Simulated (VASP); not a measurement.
# IrRu (P4/mmm) in VASP: notebook

Runs on IrRu. Level: PBE. Tasks: single point, relaxation of cell and atoms.

Everything below comes from runs of VASP 6.6.1. Logs are shortened: lines on timing, memory, paths and dates and some standing lists are left out, and cuts for length are marked.

### 1 The cell of the first run

Symmetry: P4/mmm, No. 123, tetragonal system. Conventional cell: a = 3.301 Å, b = 3.301 Å, c = 2.690 Å, α = 90.00°, β = 90.00°, γ = 90.00°. Within 3.5 Å of Ru (site symmetry 4/mmm) lie 6 Ru at 2.69 to 3.30 Å and 8 Ir at 2.69 Å. Ir (site symmetry 4/mmm) has 6 Ir at 2.69 to 3.30 Å and 8 Ru at 2.69 Å within 3.5 Å.

The cell was generated, and may not be a known phase.

### 2 Single point, PBE

Contents of INCAR:

```
PREC     = Accurate       # precision mode
ENCUT    = 500            # plane-wave cutoff, eV
EDIFF    = 1E-6           # SCF threshold, eV
ISMEAR   = 0              # smearing method
SIGMA    = 0.1            # smearing width, eV
LREAL    = False          # projectors in reciprocal space
LASPH    = True           # aspherical terms in the spheres
NELM     = 120            # most SCF steps
ALGO     = Normal         # electronic algorithm
ISIF     = 2              # what is computed and relaxed
LWAVE    = False          # write WAVECAR
LCHARG   = True           # write CHGCAR
GGA      = PE             # functional
LELF     = True           # ELF
LVHAR    = True         
NBANDS   = 18             # bands
GGA_COMPAT= False
```

Contents of KPOINTS:

```
regular mesh
0
Gamma
  6 6 6
```

Contents of POSCAR:

```
IrRu
1.0
    3.3007891727      0.0000000000      0.0000000000
    0.0000000000      3.3007891727      0.0000000000
    0.0000000000      0.0000000000      2.6901499537
Ru Ir
1 1
Direct
    0.5000000000      0.5000000000      0.0000000000
    0.0000000000      0.0000000000      0.5000000000
```

Potentials or basis: VASP PAW PBE potentials, release 64 (Ru_pv, Ir).

Command:

```
cat potpaw_PBE.64/Ru_pv/POTCAR potpaw_PBE.64/Ir/POTCAR > POTCAR
mpirun -np 1 vasp_std > vasp.out
```

OUTCAR:

```text
PREC = Accurate
   ENCUT = 500
   EDIFF = 1E-6
   ISMEAR = 0
   LREAL = False
   LASPH = True
   NELM = 120
   ISIF = 2
   GGA = PE

 ion  position               nearest neighbor table
   1  0.500  0.500  0.000-   2 2.69   2 2.69   2 2.69   2 2.69   2 2.69   2 2.69   2 2.69   2 2.69

   2  0.000  0.000  0.500-   1 2.69   1 2.69   1 2.69   1 2.69   1 2.69   1 2.69   1 2.69   1 2.69

  LATTYP: Found a simple tetragonal cell.
 ALAT       =     3.3007891727
 C/A-ratio  =     0.8150020534

  Lattice vectors:

 A1 = (   3.3007891727,   0.0000000000,   0.0000000000)
 A2 = (   0.0000000000,   3.3007891727,   0.0000000000)
 A3 = (   0.0000000000,   0.0000000000,   2.6901499537)

Analysis of symmetry for initial positions (statically):
=====================================================================
 Subroutine PRICEL returns:
 Original cell was already a primitive cell.

 Routine SETGRP: Setting up the symmetry group for a
 simple tetragonal supercell.

 Subroutine GETGRP returns: Found 16 space group operations
 (whereof 16 operations were pure point group operations)
 out of a pool of 16 trial point group operations.

The static configuration has the point symmetry D_4h.

Analysis of symmetry for dynamics (positions and initial velocities):
=====================================================================
 Subroutine PRICEL returns:
 Original cell was already a primitive cell.

 Routine SETGRP: Setting up the symmetry group for a
 simple tetragonal supercell.

 Subroutine GETGRP returns: Found 16 space group operations
 (whereof 16 operations were pure point group operations)
 out of a pool of 16 trial point group operations.

The dynamic configuration has the point symmetry D_4h.

 Subroutine INISYM returns: Found 16 space group operations
 (whereof 16 operations are pure point group operations),
 and found     1 'primitive' translations

----------------------------------------------------------------------------------------

                                     Primitive cell

  volume of cell :      29.3097

  direct lattice vectors                    reciprocal lattice vectors
     3.300789173  0.000000000  0.000000000     0.302957853  0.000000000  0.000000000
     0.000000000  3.300789173  0.000000000     0.000000000  0.302957853  0.000000000
[... 79 lines left out ...]
   ISPIN  =      1    spin polarized calculation?
   LNONCOLLINEAR =      F non collinear calculations
   LSORBIT =      F    spin-orbit coupling
   LASPH  =      T    aspherical Exc in radial PAW
   ENCUT  =  500.0 eV  36.75 Ry    6.06 a.u.   6.02  6.02  4.90*2*pi/ulx,y,z
   NELM   =    120;   NELMIN=  2; NELMDL= -5     # of ELM steps
   EDIFF  = 0.1E-05   stopping-criterion for ELM
   LREAL  =      F    real-space projection
   EDIFFG = 0.1E-04   stopping-criterion for IOM
   NSW    =      0    number of steps for IOM
   IBRION =     -1    ionic relax: 0-MD 1-quasi-New 2-CG
   NFREE  =      0    steps in history (QN), initial steepest desc. (CG)
   ISIF   =      2    stress and relaxation
   ISYM   =      2    0-nonsym 1-usesym 2-fastsym
   POTIM  = 0.5000    time-step for ionic-motion
   TEBEG  =    0.0;   TEEND  =   0.0 temperature during run
   PSTRESS=    0.0 pullay stress
   NELECT =      23.0000    total number of electrons
   NUPDOWN=      -1.0000    fix difference up-down
   EMIN   =  10.00;   EMAX   =-10.00  energy-range for DOS
   EFERMI =   0.00;   METHOD = LEGACY
   ISMEAR =     0;   SIGMA  =   0.10  broadening in eV -4-tet -1-fermi 0-gaus
   EFERMI_NEDOS =   21; number of points for ismear=-14 and -15
   IALGO  =     38    algorithm
   IMIX   =      4    mixing-type and parameters
     AMIX     =   0.40;   BMIX     =  1.00
     AMIX_MAG =   1.60;   BMIX_MAG =  1.00
  volume/ion in A,a.u.               =      14.65        98.90
  Fermi-wavevector in a.u.,A,eV,Ry     =   1.510011  2.853507 31.023093  2.280133
  Thomas-Fermi vector in A             =   2.620257
   LORBIT       =      0    0 simple, 1 ext, 2 COOP (PROOUT), +10 PAW based schemes
   GGA     = PE    functional components
   LHFCALC =     F    Hartree Fock is set to
   AEXX    =    0.0000 exact exchange contribution
   IVDW    =     0    specifies the selected vdW correction
   LEPSILON=     F    determine dielectric tensor
   LRPA    =     F    only Hartree local field effects (RPA)
 non-spin polarized calculation
 Gauss-broadening in eV      SIGMA  =   0.10
  energy-cutoff  :      500.00
  volume of cell :       29.31
 maximum number of plane-waves:       760
   NGX = 13   NGY = 13   NGZ =  9

 number of electron      22.9999999 magnetization

 Free energy of the ion-electron system (eV)
  ---------------------------------------------------
  ext. energy  EPLUGINS =         0.00000000
  ---------------------------------------------------
  free energy    TOTEN  =       -17.23178805 eV

  energy without entropy =      -17.20753573  energy(sigma->0) =      -17.21966189

 E-fermi :  10.4816     XC(G=0): -13.6907

 val. band max:       10.4784089115   @ k =   0.3333   0.0000   0.5000
 cond. band min:      10.4987838550   @ k =   0.3333   0.1667   0.1667
 fundamental gap:      0.0203749435
 Fermi energy:        10.4815568659

 k-point     1 :       0.0000    0.0000    0.0000
  band No.  band energies     occupation
      1     -32.2943      2.00000
      2     -32.2943      2.00000
      3     -32.1834      2.00000
      4       1.4055      2.00000
      5       4.1020      2.00000
      6       4.1727      2.00000
[... 481 lines left out ...]
      5       4.4985      2.00000
      6       5.6509      2.00000
[... 10 lines left out ...]
     17      21.2006      0.00000
     18      22.9563      0.00000

 [... further k-points ...]

------------------------ aborting loop because EDIFF is reached ----------------------------------------

  FORCE on cell =-STRESS in cart. coord.  units (eV):
  Direction    XX          YY          ZZ          XY          YZ          ZX
  --------------------------------------------------------------------------------------
  -------------------------------------------------------------------------------------
  Total        0.0103235      0.0103235      0.0401012      0.0000000      0.0000000      0.0000000
  in kB        0.5643208      0.5643208      2.1920788      0.0000000      0.0000000      0.0000000
  external PRESSURE =       1.1069068 kB  Pullay stress =       0.0000000 kB

 VOLUME and BASIS-vectors are now :
 -----------------------------------------------------------------------------
  energy-cutoff  :      500.00
  volume of cell :       29.31
      direct lattice vectors                 reciprocal lattice vectors
     3.300789173  0.000000000  0.000000000     0.302957853  0.000000000  0.000000000
     0.000000000  3.300789173  0.000000000     0.000000000  0.302957853  0.000000000
     0.000000000  0.000000000  2.690149954     0.000000000  0.000000000  0.371726490

 POSITION                                       TOTAL-FORCE (eV/Angst)
 -----------------------------------------------------------------------------------
      1.65039      1.65039      0.00000         0.000000      0.000000      0.000000
      0.00000      0.00000      1.34507         0.000000      0.000000      0.000000
 -----------------------------------------------------------------------------------
    total drift:                                0.000000     -0.000000     -0.000000

  FREE ENERGIE OF THE ION-ELECTRON SYSTEM (eV)
  ---------------------------------------------------
  free  energy   TOTEN  =       -17.2317880492 eV

  energy  without entropy=      -17.2075357290  energy(sigma->0) =      -17.21966189
```

OSZICAR:

```text
N       E                     dE             d eps       ncg     rms          rms(c)
DAV:   1     0.198448563208E+03    0.19845E+03   -0.12555E+04  1448   0.127E+03
DAV:   2    -0.134334914663E+02   -0.21188E+03   -0.20513E+03  1450   0.380E+02
DAV:   3    -0.182922633528E+02   -0.48588E+01   -0.47960E+01  1748   0.645E+01
DAV:   4    -0.183548455714E+02   -0.62582E-01   -0.62454E-01  1838   0.665E+00
DAV:   5    -0.183561782479E+02   -0.13327E-02   -0.13215E-02  1888   0.920E-01    0.175E+01
DAV:   6    -0.173537844829E+02    0.10024E+01   -0.20825E+00  1610   0.150E+01    0.620E+00
DAV:   7    -0.172612942469E+02    0.92490E-01   -0.45534E-01  1768   0.655E+00    0.240E+00
DAV:   8    -0.172398289639E+02    0.21465E-01   -0.10512E-01  1870   0.280E+00    0.150E+00
DAV:   9    -0.172318346238E+02    0.79943E-02   -0.13418E-02  1560   0.119E+00    0.101E-01
DAV:  10    -0.172317764256E+02    0.58198E-04   -0.27560E-04  1768   0.187E-01    0.276E-02
DAV:  11    -0.172317863603E+02   -0.99347E-05   -0.72674E-06  1714   0.263E-02    0.149E-02
DAV:  12    -0.172317879955E+02   -0.16351E-05   -0.15756E-06  1414   0.113E-02    0.165E-03
DAV:  13    -0.172317880492E+02   -0.53709E-07   -0.94264E-08   890   0.324E-03
   1 F= -.17231788E+02 E0= -.17219662E+02  d E =-.242523E-01
```

Wall time 14 s (1 thread of Intel Xeon (Emerald Rapids), shared host); peak memory 0.15 GiB.

What came out:

| Property | Result |
| --- | --- |
| Free energy | -17.2318 eV |
| Pressure | 0.1 GPa |
| Band gap on the k mesh | zero (an odd number of electrons rules out a gap without spin polarisation) |

Levels at points of the mesh, in eV from the Fermi level:
```tsv
k point	band 7	band 8	band 9	band 10	band 11	band 12	band 13	band 14	band 15	band 16
(0.00, 0.00, 0.00)	-4.13	-2.11	-1.90	-1.90	0.82	1.58	1.58	2.17	6.61	6.61
(0.50, 0.00, 0.00)	-3.79	-2.76	-2.28	-1.15	-0.69	-0.55	-0.25	-0.13	0.55	10.72
(0.50, 0.50, 0.00)	-2.90	-2.42	-2.05	-0.64	-0.23	-0.22	-0.22	2.03	2.03	6.45
(0.00, 0.00, 0.50)	-3.48	-3.34	-2.80	-2.80	-2.70	-1.53	-1.04	3.74	3.96	10.72
(0.50, 0.00, 0.50)	-5.17	-0.68	-0.31	1.28	1.55	1.66	1.72	2.03	2.06	8.58
(0.50, 0.50, 0.50)	-4.14	-3.46	-3.11	-0.29	0.07	0.40	0.89	7.21	8.93	10.16
```

Caveat: the k points lie up to 0.39 Å⁻¹ apart, too coarse for converged energies and pressures of a metal; spin-orbit coupling is left out, which moves the levels of the heavy elements.

### 3 Single point, PBE

This run uses another cell than the first one, of 14.77 Å³/atom.

Contents of INCAR:

```
PREC = Accurate
ENCUT = 500
EDIFF = 1E-6
ISMEAR = 0
SIGMA = 0.1
LREAL = F
LASPH = T
NELM = 120
ALGO = Normal
ISIF = 2
LWAVE = F
LCHARG = F
GGA = PE
NBANDS = 18
GGA_COMPAT = F
```

KPOINTS is that of step 2.

Contents of POSCAR:

```
IrRu
1.0
    3.2963772700      0.0000000000      0.0000000000
    0.0000000000      3.2963772700      0.0000000000
    0.0000000000      0.0000000000      2.7191952100
Ru Ir
1 1
Direct
    0.5000000000      0.5000000000      0.0000000000
    0.0000000000      0.0000000000      0.5000000000
```

Potentials or basis: VASP PAW PBE potentials, release 64 (Ru_pv, Ir).

Command:

```
cat potpaw_PBE.64/Ru_pv/POTCAR potpaw_PBE.64/Ir/POTCAR > POTCAR
mpirun -np 1 vasp_std > vasp.out
```

OUTCAR:

```text
PREC = Accurate
   ENCUT = 500
   EDIFF = 1E-6
   ISMEAR = 0
   LREAL = F
   LASPH = T
   NELM = 120
   ISIF = 2
   GGA = PE

 ion  position               nearest neighbor table
   1  0.500  0.500  0.000-   2 2.70   2 2.70   2 2.70   2 2.70   2 2.70   2 2.70   2 2.70   2 2.70

   2  0.000  0.000  0.500-   1 2.70   1 2.70   1 2.70   1 2.70   1 2.70   1 2.70   1 2.70   1 2.70

  LATTYP: Found a simple tetragonal cell.
 ALAT       =     3.2963772700
 C/A-ratio  =     0.8249041257

[... 692 lines left out ...]

------------------------ aborting loop because EDIFF is reached ----------------------------------------

  FORCE on cell =-STRESS in cart. coord.  units (eV):
  Direction    XX          YY          ZZ          XY          YZ          ZX
  --------------------------------------------------------------------------------------
  -------------------------------------------------------------------------------------
  Total       -0.2185503     -0.2185503     -1.0074483      0.0000000      0.0000000     -0.0000000
  in kB      -11.8508012    -11.8508012    -54.6284854      0.0000000      0.0000000     -0.0000000
  external PRESSURE =     -26.1100292 kB  Pullay stress =       0.0000000 kB

 VOLUME and BASIS-vectors are now :
 -----------------------------------------------------------------------------
  energy-cutoff  :      500.00
  volume of cell :       29.55
      direct lattice vectors                 reciprocal lattice vectors
     3.296377270  0.000000000  0.000000000     0.303363334  0.000000000  0.000000000
     0.000000000  3.296377270  0.000000000     0.000000000  0.303363334  0.000000000
     0.000000000  0.000000000  2.719195210     0.000000000  0.000000000  0.367755870

 POSITION                                       TOTAL-FORCE (eV/Angst)
 -----------------------------------------------------------------------------------
      1.64819      1.64819      0.00000         0.000000      0.000000      0.000000
      0.00000      0.00000      1.35960         0.000000      0.000000      0.000000
 -----------------------------------------------------------------------------------
    total drift:                                0.000000     -0.000000     -0.000000

  FREE ENERGIE OF THE ION-ELECTRON SYSTEM (eV)
  ---------------------------------------------------
  free  energy   TOTEN  =       -17.2268795395 eV

  energy  without entropy=      -17.2011419355  energy(sigma->0) =      -17.21401074
```

stdout:

```text
POSCAR found type information on POSCAR RuIr
 POSCAR found :  2 types and       2 ions
 scaLAPACK will be used
 LDA part: xc-table for (Slater+PW92), standard interpolation
 POSCAR, INCAR and KPOINTS ok, starting setup
 FFT: planning ... GRIDC
 FFT: planning ... GRID_SOFT
 FFT: planning ... GRID
 WAVECAR not read
 entering main loop
```

Run time: 12 s. Hardware: 1 thread of Intel Xeon 8481C, shared host; peak memory 0.15 GiB.

Results:

```yaml
Free_energy: -17.2269 eV
Pressure: -2.6 GPa
Band_gap_on_the_k_mesh: zero (an odd number of electrons rules out a gap without spin polarisation)
```

Stress tensor (GPa, compression positive):
```
-1.19  0.00  0.00
 0.00 -1.19  0.00
 0.00  0.00 -5.46
```

Caveat: the k points lie up to 0.39 Å⁻¹ apart, too coarse for converged energies and pressures of a metal; spin-orbit coupling is left out, which moves the levels of the heavy elements.

### 4 Relaxation of cell and atoms, PBE

This run uses another cell than the first one, of 14.77 Å³/atom.

Contents of INCAR:

```
ALGO = Normal
EDIFF = 1E-7
EDIFFG = -0.04
ENCUT = 500
GGA = PE
GGA_COMPAT = False
IBRION = 2
ISIF = 3
ISMEAR = 0
LASPH = True
LCHARG = False
LREAL = False
LWAVE = False
NELM = 120
NELMIN = 4
NSW = 90
PREC = Accurate
SIGMA = 0.1
```

Contents of KPOINTS:

```
k-points
0
Gamma
  6 6 6
```

POSCAR is that of step 3.

Potentials or basis: VASP PAW PBE potentials, release 64 (Ru_pv, Ir).

Command:

```
cat potpaw_PBE.64/Ru_pv/POTCAR potpaw_PBE.64/Ir/POTCAR > POTCAR
mpirun -np 1 vasp_std > vasp.out
```

OUTCAR:

```text
EDIFF = 1E-7
   EDIFFG = -0.04
   ENCUT = 500
   GGA = PE
   IBRION = 2
   ISIF = 3
   ISMEAR = 0
   LASPH = True
   LREAL = False
   NELM = 120
   NELMIN = 4
   NSW = 90
   PREC = Accurate

 ion  position               nearest neighbor table
   1  0.500  0.500  0.000-   2 2.70   2 2.70   2 2.70   2 2.70   2 2.70   2 2.70   2 2.70   2 2.70

   2  0.000  0.000  0.500-   1 2.70   1 2.70   1 2.70   1 2.70   1 2.70   1 2.70   1 2.70   1 2.70

  LATTYP: Found a simple tetragonal cell.
 ALAT       =     3.2963772700
 C/A-ratio  =     0.8249041257

  Lattice vectors:

 A1 = (   3.2963772700,   0.0000000000,   0.0000000000)
 A2 = (   0.0000000000,   3.2963772700,   0.0000000000)
 A3 = (   0.0000000000,   0.0000000000,   2.7191952100)

Analysis of symmetry for initial positions (statically):
=====================================================================
 Subroutine PRICEL returns:
 Original cell was already a primitive cell.

[... 342 lines left out ...]
     10       8.5715      2.00000
     11      11.2954      0.00000
     12      12.0534      0.00000
     13      12.0534      0.00000
     14      12.6474      0.00000
[... 401 lines left out ...]
      2     -32.3220      2.00000
      3     -32.2568      2.00000
      4       4.2734      2.00000
      5       4.4961      2.00000
      6       5.6490      2.00000
      7       5.7595      2.00000
      8       8.6401      2.00000
      9       9.2857      2.00000
     10       9.7932      2.00000
     11      10.2403      1.99919
     12      12.0833      0.00000
     13      12.1131      0.00000
     14      12.2648      0.00000
     15      12.5205      0.00000

 [... further k-points ...]

------------------------ aborting loop because EDIFF is reached ----------------------------------------

  FORCE on cell =-STRESS in cart. coord.  units (eV):
  Direction    XX          YY          ZZ          XY          YZ          ZX
  --------------------------------------------------------------------------------------
  -------------------------------------------------------------------------------------
  Total        0.0023762      0.0023762      0.0026982      0.0000000      0.0000000     -0.0000000
  in kB        0.1298528      0.1298528      0.1474514      0.0000000      0.0000000     -0.0000000
  external PRESSURE =       0.1357190 kB  Pullay stress =       0.0000000 kB
[... 17 lines left out ...]
  FREE ENERGIE OF THE ION-ELECTRON SYSTEM (eV)
  ---------------------------------------------------
  free  energy   TOTEN  =       -17.2319367252 eV

  energy  without entropy=      -17.2076284993  energy(sigma->0) =      -17.21978261

 reached required accuracy - stopping structural energy minimisation
```

It took 40 s on 1 thread of Intel Xeon (Emerald Rapids), shared host; peak memory 0.15 GiB.

What came out:

| Property | Result |
| --- | --- |
| Free energy | -17.2319 eV |
| Relaxed volume | 14.66 Å³/atom |
| Relaxed cell | a = 3.301 Å, b = 3.301 Å, c = 2.691 Å, α = 90.00°, β = 90.00°, γ = 90.00° |
| Space group after relaxing (to 0.1 Å) | P4/mmm (No. 123) |
| Energy gained by relaxing | 2.5 meV/atom |
| Ionic steps | 5 |
| Pressure after relaxing | 0.0 GPa |
| Band gap on the k mesh | zero (an odd number of electrons rules out a gap without spin polarisation) |

The path:
```tsv
step	energy change (eV)	largest force (eV/Å)	pressure (GPa)	volume (Å³)
1	0.0000	0.0000	-2.61	29.55
2	0.0189	0.0000	9.12	28.53
3	-0.0042	0.0000	0.69	29.24
4	-0.0047	0.0000	-0.35	29.37
5	-0.0051	0.0000	0.01	29.32
```

Final structure:
```
CELL_PARAMETERS angstrom
3.30066 0.00000 0.00000
0.00000 3.30066 0.00000
0.00000 0.00000 2.69111
ATOMIC_POSITIONS crystal
Ru 0.50000 0.50000 0.00000
Ir 0.00000 0.00000 0.50000
```

Levels at points of the mesh, in eV from the Fermi level:
```tsv
k point	band 7	band 8	band 9	band 10	band 11	band 12	band 13	band 14	band 15
(0.00, 0.00, 0.00)	-4.12	-2.10	-1.91	-1.91	0.82	1.58	1.58	2.17	6.61
(0.50, 0.00, 0.00)	-3.79	-2.76	-2.28	-1.15	-0.69	-0.55	-0.25	-0.13	0.55
(0.50, 0.50, 0.00)	-2.90	-2.42	-2.04	-0.64	-0.23	-0.22	-0.22	2.03	2.03
(0.00, 0.00, 0.50)	-3.47	-3.34	-2.80	-2.80	-2.70	-1.53	-1.04	3.73	3.95
(0.50, 0.00, 0.50)	-5.16	-0.68	-0.31	1.28	1.55	1.65	1.72	2.03	2.06
(0.50, 0.50, 0.50)	-4.14	-3.46	-3.11	-0.29	0.07	0.40	0.89	7.20	8.93
```

Caveat: the k points lie up to 0.39 Å⁻¹ apart in the final cell, too coarse for converged energies and pressures of a metal; spin-orbit coupling is left out, which moves the levels of the heavy elements.

### 5 Summary

```csv
task,cell,gap on the mesh (eV),pressure (GPa)
single point,"a = 3.301, b = 3.301, c = 2.690 Å, 2 atoms",none,0.1
single point,"a = 3.296, b = 3.296, c = 2.719 Å, 2 atoms",none,-2.6
relaxation of cell and atoms,"relaxed from a = 3.296, b = 3.296, c = 2.719 Å, 2 atoms",none,0.0
```

Alike in all rows: level PBE; potentials or basis VASP PAW PBE potentials, release 64 (Ru_pv, Ir); no spin polarisation; k mesh 6 × 6 × 6; cutoff (eV) 500; smearing gaussian 0.1 eV.

Caveats: all runs use coarse meshes; spin-orbit coupling is left out, which moves the levels of the heavy elements.

Total energies depend on the potentials used, so only differences within one code and one set of settings carry meaning.

The gap in the log of VASP goes by the Fermi energy; the results here count the filled bands.